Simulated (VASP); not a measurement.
# Si18N23 (a cell with a defect) in VASP: notebook

Si18N23 (a cell with a defect) is run at these levels: LDA, PBE, r2SCAN; tasks: single point.

Everything below comes from runs of VASP 6.6.1. Logs are shortened: lines on timing, memory, paths and dates and some standing lists are left out, and cuts for length are marked.

## Step 1: The cell of the first run

The cell holds a defect, 41 atoms: a = 7.625 Å, b = 7.625 Å, c = 8.731 Å, α = 90.00°, β = 90.00°, γ = 120.00°.

## Step 2: Single point, LDA

Input file INCAR:

```
SYSTEM = Si18N23
ALGO     = Normal         ! electronic algorithm
EDIFF    = 1E-6           ! SCF threshold, eV
ENCUT    = 520            ! plane-wave cutoff, eV
GGA      = CA             ! functional
GGA_COMPAT= .False.      
ISIF     = 2              ! what is computed and relaxed
ISMEAR   = -1             ! smearing method
ISYM     = 0            
LASPH    = .True.         ! aspherical terms in the spheres
LCHARG   = .False.        ! write CHGCAR
LREAL    = Auto         
LWAVE    = .False.        ! write WAVECAR
NBANDS   = 120            ! bands
NELECT   = 184.0        
NELM     = 120            ! most SCF steps
PREC     = Accurate       ! precision mode
SIGMA    = 0.05           ! smearing width, eV
```

Input file KPOINTS:

```
Automatic mesh
0
Gamma
  1 1 1
  0.25 0.25 0.25
```

Input file POSCAR:

```
Si18N23
1.0
    7.6247150000      0.0000000000      0.0000000000
   -3.8123570000      6.6031970000      0.0000000000
    0.0000000000      0.0000000000      8.7312990000
Si N
18 23
Direct
    0.1824400000      0.7908200000      0.0808700000
    0.1552800000      0.7566500000      0.4139800000
    0.1678300000      0.7660800000      0.7483600000
    0.2345400000      0.4200000000      0.0748000000
    0.2408900000      0.4184300000      0.4297200000
    0.2379300000      0.4059600000      0.7521800000
    0.5912300000      0.8311700000      0.0746400000
    0.5415100000      0.9007000000      0.4120000000
    0.5900400000      0.8176300000      0.7409900000
    0.9305900000      0.1858600000      0.2534200000
    0.8358800000      0.2240400000      0.5922000000
    0.8254700000      0.2295600000      0.9165500000
    0.7751200000      0.6200800000      0.2237200000
    0.7480700000      0.5534500000      0.5714600000
    0.7693000000      0.5951100000      0.9013500000
    0.4053100000      0.2014700000      0.2687100000
    0.4118800000      0.1685900000      0.5985800000
    0.4158600000      0.1829700000      0.9238800000
    0.3318500000      0.6778500000      0.0884800000
    0.3272700000      0.6716700000      0.4100400000
    0.3275300000      0.6642400000      0.7409000000
    0.6213600000      0.4647900000      0.3577800000
    0.6685200000      0.3088900000      0.6090200000
    0.6754900000      0.3399500000      0.9297600000
    0.3570800000      0.0558400000      0.0994400000
    0.3693900000      0.0253900000      0.4202100000
    0.3266800000      0.0270200000      0.7604400000
    0.9733400000      0.2988400000      0.0800300000
    0.9772800000      0.3060400000      0.4263700000
    0.9782900000      0.2962200000      0.7552600000
    0.6899000000      0.6699600000      0.0634400000
    0.6872600000      0.6537500000      0.7318100000
    0.6942200000      0.9655600000      0.2499500000
    0.6765300000      0.9637100000      0.5759000000
    0.6664900000      0.9677900000      0.9076300000
    0.0270100000      0.7289600000      0.2452200000
    0.0138100000      0.7010200000      0.5753400000
    0.0316100000      0.7116800000      0.9171300000
    0.2338500000      0.2916200000      0.2546600000
    0.3107900000      0.3282800000      0.5849200000
    0.3141500000      0.3416200000      0.9197300000
```

Potentials or basis: VASP PAW LDA potentials, release 64 (Si, N).

Launch:

```bash
> cat potpaw_LDA.64/Si/POTCAR potpaw_LDA.64/N/POTCAR > POTCAR
> mpirun -np 1 vasp_std > vasp.out
```

OUTCAR:

```text
SYSTEM = Si18N23
   EDIFF = 1E-6
   ENCUT = 520
   GGA = CA
   ISIF = 2
   ISMEAR = -1
   ISYM = 0
   LASPH = .True.
   LREAL = Auto
   NELECT = 184.0
   NELM = 120
   PREC = Accurate

 ion  position               nearest neighbor table
   1  0.182  0.791  0.081-  19 1.74  38 1.74  36 1.77  25 1.79   3 2.91   2 2.92  18 2.94  13 2.98
                             7 2.98   4 3.05  15 3.15
   2  0.155  0.757  0.414-  37 1.69  36 1.72  20 1.73  26 1.88   8 2.58   1 2.92   3 2.92   5 2.96
                            14 3.02  13 3.04
   3  0.168  0.766  0.748-  38 1.73  27 1.74  21 1.74  37 1.82   1 2.91   2 2.92  15 2.96  17 2.98
                             9 3.04   6 3.05
   4  0.235  0.420  0.075-  41 1.71  19 1.72  28 1.73  39 1.85  10 2.62   6 2.82   7 2.95  12 3.04
                             1 3.05  18 3.07  16 3.08   5 3.10
   5  0.241  0.418  0.430-  20 1.71  40 1.72  29 1.75  39 1.80  10 2.63   6 2.82  16 2.89   2 2.96
                            11 3.03   4 3.10
   6  0.238  0.406  0.752-  30 1.72  41 1.73  21 1.73  40 1.77   5 2.82   4 2.82   9 2.94  11 3.00
                            17 3.04  18 3.05   3 3.05  12 3.09
   7  0.591  0.831  0.075-  35 1.72  19 1.73  31 1.74  33 1.79   9 2.91  13 2.92   4 2.95   1 2.98
                            12 2.98   8 3.05  10 3.07  15 3.13
   8  0.542  0.901  0.412-  34 1.69  20 1.69  33 1.74  26 1.97   2 2.58  11 2.84  10 3.00   9 3.00
                             7 3.05  17 3.13
   9  0.590  0.818  0.741-  34 1.74  21 1.74  32 1.74  35 1.76   7 2.91   6 2.94  11 3.00   8 3.00
[... 11 lines left out ...]
  15  0.769  0.595  0.901-  24 1.72  38 1.74  31 1.74  32 1.75  13 2.82  14 2.89  18 2.95   3 2.96
                             9 3.00  12 3.03   7 3.13   1 3.15
  16  0.405  0.201  0.269-  39 1.76  25 1.77  26 1.81  22 2.01   5 2.89  17 2.89  18 3.02  13 3.05
                             4 3.08
  17  0.412  0.169  0.599-  27 1.70  23 1.70  40 1.74  26 1.84  14 2.78  18 2.84  16 2.89   3 2.98
                             6 3.04  11 3.04   8 3.13
  18  0.416  0.183  0.924-  24 1.73  41 1.73  25 1.75  27 1.76  17 2.84   1 2.94  15 2.95  12 2.96
                            16 3.02   6 3.05   4 3.07
  19  0.332  0.678  0.088-   4 1.72   7 1.73   1 1.74
  20  0.327  0.672  0.410-   8 1.69   5 1.71   2 1.73
  21  0.328  0.664  0.741-   6 1.73   9 1.74   3 1.74
  22  0.621  0.465  0.358-  13 1.66  16 2.01  14 2.05
  23  0.669  0.309  0.609-  14 1.68  17 1.70  11 1.70
  24  0.675  0.340  0.930-  15 1.72  18 1.73  12 1.73
  25  0.357  0.056  0.099-  18 1.75  16 1.77   1 1.79
  26  0.369  0.025  0.420-  16 1.81  17 1.84   2 1.88   8 1.97
  27  0.327  0.027  0.760-  17 1.70   3 1.74  18 1.76
  28  0.973  0.299  0.080-  10 1.69   4 1.73  12 1.73
  29  0.977  0.306  0.426-  10 1.71  11 1.73   5 1.75
  30  0.978  0.296  0.755-  11 1.71   6 1.72  12 1.73
  31  0.690  0.670  0.063-  13 1.67   7 1.74  15 1.74
  32  0.687  0.654  0.732-   9 1.74  15 1.75  14 1.76
  33  0.694  0.966  0.250-   8 1.74  10 1.74   7 1.79
  34  0.677  0.964  0.576-   8 1.69   9 1.74  11 1.74
  35  0.666  0.968  0.908-   7 1.72  12 1.74   9 1.76
  36  0.027  0.729  0.245-  13 1.68   2 1.72   1 1.77
  37  0.014  0.701  0.575-   2 1.69  14 1.76   3 1.82
[... 176 lines left out ...]
   ISMEAR =    -1;   SIGMA  =   0.05  broadening in eV -4-tet -1-fermi 0-gaus
   EFERMI_NEDOS =   21; number of points for ismear=-14 and -15
   IALGO  =     38    algorithm
   IMIX   =      4    mixing-type and parameters
     AMIX     =   0.40;   BMIX     =  1.00
     AMIX_MAG =   1.60;   BMIX_MAG =  1.00
  volume/ion in A,a.u.               =      10.72        72.36
  Fermi-wavevector in a.u.,A,eV,Ry     =   1.224603  2.314163 20.403999  1.499652
  Thomas-Fermi vector in A             =   2.359671
   LORBIT       =      0    0 simple, 1 ext, 2 COOP (PROOUT), +10 PAW based schemes
   GGA     = CA    functional components
   LHFCALC =     F    Hartree Fock is set to
   AEXX    =    0.0000 exact exchange contribution
   IVDW    =     0    specifies the selected vdW correction
   LEPSILON=     F    determine dielectric tensor
   LRPA    =     F    only Hartree local field effects (RPA)
 non-spin polarized calculation
  energy-cutoff  :      520.00
  volume of cell :      439.60
 maximum number of plane-waves:     11845
 NGX is ok and might be reduce to    60
   NGX = 29   NGY = 29   NGZ = 33

 number of electron     184.0000001 magnetization

 Free energy of the ion-electron system (eV)
  ---------------------------------------------------
  ext. energy  EPLUGINS =         0.00000000
  ---------------------------------------------------
  free energy    TOTEN  =      -384.17357092 eV

  energy without entropy =     -384.17357092  energy(sigma->0) =     -384.17357092

 E-fermi :   7.2999     XC(G=0): -10.9595

 val. band max:        6.1684879523   @ k =   0.2500   0.5000   0.2500
 cond. band min:       8.4181073821   @ k =   0.5000  -0.2500   0.2500
 fundamental gap:      2.2496194297
 Fermi energy:         7.2999137337

 k-point     1 :       0.2500    0.2500    0.2500
  band No.  band energies     occupation
      1     -11.4269      2.00000
      2     -11.0535      2.00000
      3     -10.7201      2.00000
      4     -10.3747      2.00000
      5     -10.0903      2.00000
      6      -9.8656      2.00000
[... 631 lines left out ...]
    103      11.5897      0.00000
    104      11.7273      0.00000
 [bands above 104 left out]

------------------------ aborting loop because EDIFF is reached ----------------------------------------

  FORCE on cell =-STRESS in cart. coord.  units (eV):
  Direction    XX          YY          ZZ          XY          YZ          ZX
  --------------------------------------------------------------------------------------
  -------------------------------------------------------------------------------------
  Total      -40.6025339    -47.7748640    -47.2356323      1.7430953    -16.4523359     -4.5969711
  in kB     -147.9813516   -174.1218656   -172.1565636      6.3529434    -59.9627332    -16.7542746
  external PRESSURE =    -164.7532603 kB  Pullay stress =       0.0000000 kB

 VOLUME and BASIS-vectors are now :
 -----------------------------------------------------------------------------
  energy-cutoff  :      520.00
  volume of cell :      439.60
      direct lattice vectors                 reciprocal lattice vectors
     7.624715000  0.000000000  0.000000000     0.131152443  0.075720887  0.000000000
    -3.812357000  6.603197000  0.000000000     0.000000000  0.151441794  0.000000000
     0.000000000  0.000000000  8.731299000     0.000000000  0.000000000  0.114530495

 POSITION                                       TOTAL-FORCE (eV/Angst)
 -----------------------------------------------------------------------------------
     -1.62384      5.22194      0.70610         0.033085      0.060227      0.037825
     -1.70065      4.99631      3.61458         0.045033      0.067797     -0.018647
     -1.64091      5.05858      6.53415         0.063990      0.186350      0.021362
      0.18711      2.77334      0.65310         0.006279      0.004361     -0.034892
      0.24151      2.76298      3.75201        -0.004703     -0.004098     -0.013918
      0.26648      2.68063      6.56751         0.044231      0.011804      0.021440
[... 33 lines left out ...]
      1.11816      2.16770      5.10711        -0.057882      0.070091     -0.015331
      1.09293      2.25578      8.03044        -0.064953      0.012265     -0.015562
 -----------------------------------------------------------------------------------
    total drift:                               -0.000733     -0.003956      0.000226

  FREE ENERGIE OF THE ION-ELECTRON SYSTEM (eV)
  ---------------------------------------------------
  free  energy   TOTEN  =      -384.1735709200 eV

  energy  without entropy=     -384.1735709195  energy(sigma->0) =     -384.17357092
```

Wall time 21 min (1 thread of Intel Xeon 8259CL, shared host); peak memory 0.53 GiB.

What came out:

| Property | Result |
| --- | --- |
| Free energy | -384.1736 eV |
| Largest force | 0.217 eV/Å |

Forces on the atoms (eV/Å):
```
Si   0.033  0.060  0.038
Si   0.045  0.068 -0.019
Si   0.064  0.186  0.021
Si   0.006  0.004 -0.035
Si  -0.005 -0.004 -0.014
Si   0.044  0.012  0.021
Si   0.016 -0.049 -0.032
Si   0.024 -0.032  0.042
Si   0.008  0.012 -0.030
Si  -0.139 -0.066 -0.018
Si  -0.061 -0.129  0.019
Si  -0.026 -0.124  0.036
Si   0.027  0.001 -0.026
Si   0.017 -0.072  0.113
Si  -0.098  0.009  0.077
Si   0.009 -0.143 -0.046
Si   0.045  0.016  0.089
Si   0.010  0.021  0.011
N    0.001  0.031 -0.057
N   -0.095  0.078  0.030
N   -0.011  0.020  0.020
N    0.055  0.107 -0.029
N   -0.035 -0.001 -0.076
N    0.000 -0.070 -0.070
N   -0.104 -0.073  0.071
N    0.010 -0.061 -0.090
N   -0.017 -0.095 -0.048
N    0.067 -0.082 -0.075
N    0.059 -0.109  0.084
N   -0.107 -0.015 -0.060
N    0.047  0.032 -0.035
N    0.054 -0.027  0.006
N    0.081  0.120 -0.003
N   -0.125  0.169  0.053
N    0.013  0.117  0.048
N    0.063 -0.069 -0.102
N    0.087 -0.069  0.020
N    0.107  0.002  0.052
N   -0.046  0.144  0.044
N   -0.058  0.070 -0.015
N   -0.065  0.012 -0.016
```

Levels at points of the mesh, in eV from the Fermi level:
```tsv
k point	band 90	band 91	band 92	band 93	band 94	band 95
(0.25, 0.25, 0.25)	-1.40	-1.37	-1.17	1.14	2.19	2.69
```

Caveat: the k points lie up to 0.95 Å⁻¹ apart; the cell carries a net charge on a neutralising background, which shifts energy and pressure; the cell is charged against a uniform background, so pressure and absolute levels hang on convention.

## Step 3: Single point, PBE

Input file INCAR:

```
SYSTEM = Si18N23
  PREC = Accurate
  ENCUT = 520
  EDIFF = 1E-6
  ISMEAR = -1
  SIGMA = 0.05
  LREAL = Auto
  LASPH = .TRUE.
  NELM = 120
  ALGO = Normal
  ISIF = 2
  LWAVE = .FALSE.
  LCHARG = .FALSE.
  GGA = PE
  NBANDS = 120
  NELECT = 184.0
  ISYM = 0
  GGA_COMPAT = .FALSE.
```

KPOINTS is that of step 2.

POSCAR is that of step 2.

Potentials or basis: VASP PAW PBE potentials, release 64 (Si, N).

Launch:

```bash
> cat potpaw_PBE.64/Si/POTCAR potpaw_PBE.64/N/POTCAR > POTCAR
> mpirun -np 1 vasp_std > vasp.out
```

Run time: 20 min. Hardware: 1 thread of Intel Xeon 8259CL, shared host; peak memory 0.63 GiB.

It converged, with:

```yaml
Free_energy: -349.7543 eV
Largest_force: 0.178 eV/Å
```

Forces in eV/Å, atoms in the order of the input:
```
Si   0.001  0.080  0.024
Si  -0.002  0.074 -0.018
Si   0.032  0.170 -0.012
Si   0.049  0.006 -0.021
Si   0.041 -0.007  0.001
Si   0.066 -0.011  0.016
Si   0.010 -0.007 -0.013
Si   0.028  0.012  0.016
Si   0.010  0.036 -0.016
Si  -0.104 -0.144  0.003
Si  -0.014 -0.152  0.001
Si  -0.009 -0.144  0.025
Si   0.039 -0.001 -0.005
Si  -0.040  0.006  0.016
Si  -0.093  0.040  0.044
Si   0.104 -0.093 -0.062
Si   0.001 -0.017  0.049
Si  -0.007 -0.014 -0.001
N   -0.012  0.025 -0.023
N    0.010 -0.008 -0.007
N   -0.032  0.030  0.010
N    0.002  0.082  0.030
N    0.004 -0.009 -0.004
N    0.032 -0.068  0.033
N   -0.046 -0.076  0.105
N   -0.031 -0.040 -0.108
N   -0.070 -0.130 -0.016
N   -0.079 -0.020 -0.077
N   -0.092 -0.031  0.074
N   -0.067 -0.037 -0.040
N    0.010  0.027 -0.053
N    0.038  0.021 -0.043
N    0.135  0.093  0.007
N    0.075  0.092  0.050
N    0.035  0.137  0.024
N    0.018 -0.024 -0.092
N    0.009  0.019  0.050
N    0.070  0.027  0.068
N   -0.020  0.044  0.002
N   -0.057  0.025 -0.019
N   -0.043 -0.013 -0.017
```

Levels at points of the mesh, in eV from the Fermi level:
| k point | band 88 | band 89 | band 90 | band 91 | band 92 | band 93 | band 94 | band 95 | band 96 | band 97 |
| --- | --- | --- | --- | --- | --- | --- | --- | --- | --- | --- |
| (0.25, 0.25, 0.25) | -1.89 | -1.72 | -1.44 | -1.41 | -1.21 | 1.18 | 2.27 | 2.77 | 3.19 | 3.53 |

Caveat: the k points lie up to 0.95 Å⁻¹ apart; the cell carries a net charge on a neutralising background, which shifts energy and pressure; the cell is charged against a uniform background, so pressure and absolute levels hang on convention.

## Step 4: Single point, r2SCAN

POSCAR is that of step 3.

Input file INCAR.step1:

```
SYSTEM = Si18N23
PREC = Accurate ; ENCUT = 580
ISMEAR = -1 ; SIGMA = 0.05
LREAL = Auto ; LASPH = .True.
NELM = 120 ; NELECT = 184.0
ISYM = 0 ; NBANDS = 120
GGA = PE ; ALGO = Normal
EDIFF = 1E-5 ; LWAVE = .True.
LCHARG = .False. ; GGA_COMPAT = .False.
```

Input file INCAR.step2:

```
SYSTEM = Si18N23
PREC = Accurate ; ENCUT = 580
EDIFF = 1E-6 ; ISMEAR = -1
SIGMA = 0.05 ; LREAL = Auto
LASPH = .True. ; NELM = 120
ALGO = Normal ; ISIF = 2
LWAVE = .False. ; LCHARG = .False.
METAGGA = R2SCAN ; LMIXTAU = .True.
NELECT = 184.0 ; ISYM = 0
NBANDS = 120 ; ISTART = 1
GGA_COMPAT = .False.
```

KPOINTS is that of step 3.

Launch:

```bash
> cat potpaw_PBE.64/Si/POTCAR potpaw_PBE.64/N/POTCAR > POTCAR
> cp INCAR.step1 INCAR
> mpirun -np 1 vasp_std > vasp.out
> cp INCAR.step2 INCAR
> mpirun -np 1 vasp_std > vasp.out
```

It took 62 min on 1 thread of Intel Xeon 8259CL, shared host; peak memory 0.74 GiB.

It converged, with:

| Quantity | Value |
| --- | --- |
| Free energy | -436.7988 eV |
| Largest force | 0.382 eV/Å |

Forces on the atoms (eV/Å):
```
Si   0.019  0.059  0.022
Si   0.017  0.086  0.005
Si   0.077  0.254  0.089
Si  -0.074 -0.044 -0.060
Si  -0.113 -0.050 -0.009
Si  -0.016 -0.033  0.033
Si   0.070 -0.092 -0.084
Si   0.058 -0.088  0.079
Si   0.034  0.003 -0.047
Si  -0.203 -0.034 -0.025
Si  -0.076 -0.163  0.026
Si  -0.011 -0.159  0.051
Si   0.046 -0.002 -0.017
Si   0.130 -0.136  0.229
Si  -0.064  0.025  0.105
Si  -0.059 -0.221 -0.057
Si   0.052  0.035  0.163
Si  -0.015  0.059  0.016
N    0.029  0.030 -0.074
N   -0.044  0.049  0.030
N   -0.014  0.020  0.035
N    0.159  0.263 -0.228
N   -0.061  0.064 -0.136
N    0.010 -0.081 -0.066
N   -0.106 -0.033  0.060
N   -0.028  0.016 -0.105
N   -0.046 -0.066 -0.104
N    0.048 -0.089 -0.013
N    0.013 -0.145  0.044
N   -0.118 -0.061 -0.082
N    0.145  0.021  0.104
N    0.081 -0.004 -0.006
N    0.085  0.148  0.042
N   -0.095  0.132  0.007
N    0.035  0.099  0.090
N    0.004 -0.097 -0.081
N    0.101 -0.012 -0.079
N    0.114  0.034  0.018
N    0.065  0.143  0.068
N   -0.124  0.056 -0.046
N   -0.125  0.014  0.005
```

Levels at points of the mesh, in eV from the Fermi level:
| k point | band 89 | band 90 | band 91 | band 92 | band 93 | band 94 | band 95 | band 96 |
| --- | --- | --- | --- | --- | --- | --- | --- | --- |
| (0.25, 0.25, 0.25) | -1.83 | -1.55 | -1.51 | -1.30 | 1.52 | 2.67 | 3.15 | 3.65 |

Caveat: the k points lie up to 0.95 Å⁻¹ apart; the cell carries a net charge on a neutralising background, which shifts energy and pressure; the cell is charged against a uniform background, so pressure and absolute levels hang on convention; the PAW data sets were made with another functional, which shifts forces and pressure a little.
